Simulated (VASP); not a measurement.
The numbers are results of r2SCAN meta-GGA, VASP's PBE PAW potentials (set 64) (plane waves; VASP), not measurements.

Gaps are without spin-orbit coupling.

```yaml
volume_per_atom: 14.47 Å^3/atom
band gap (over mesh and band path): 3.61 eV
smallest direct gap (over mesh and band path): 6.26 eV
```

Which relaxed crystal gives these values?
(A) BeS, F-43m (216)
(B) Li2S, Fm-3m (225)
(C) AlN, F-43m (216)
(D) AlN, P6_3mc (186)

A, BeS, F-43m (216)
